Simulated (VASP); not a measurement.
Given:

```yaml
crystal:
  lattice:
    - [0.00000, 2.08366, 2.08366]
    - [2.08366, 0.00000, 2.08366]
    - [2.08366, 2.08366, 0.00000]
  atoms:
    - { symbol: V, position: [0.00000, 0.00000, 0.00000] }
    - { symbol: N, position: [0.50000, 0.50000, 0.50000] }
```

The numbers are results of LDA (Ceperley-Alder, Perdew-Zunger), VASP's LDA PAW potentials (set 64) (plane waves; VASP), not measurements. Run with 400 eV cut-off, 18×18×18 Γ-centred mesh, Fermi-Dirac smearing of 0.10 eV, potentials V_sv N.

At this cut-off the stress carries a Pulay error, which pulls relaxed volumes low.

Q: Give the stress tensor in GPa (positive for a compressed cell).

A: 
```
-31.40    0.00    0.00
  0.00  -31.40    0.00
  0.00    0.00  -31.40
```
The pressure is its mean diagonal, -31.40 GPa.

The structure is a typed VN crystal (Fm-3m). The cell was not relaxed at this level. The run is not spin-polarised, so no magnetic state was tried. VASP warned that the highest band is occupied, so more bands are needed.
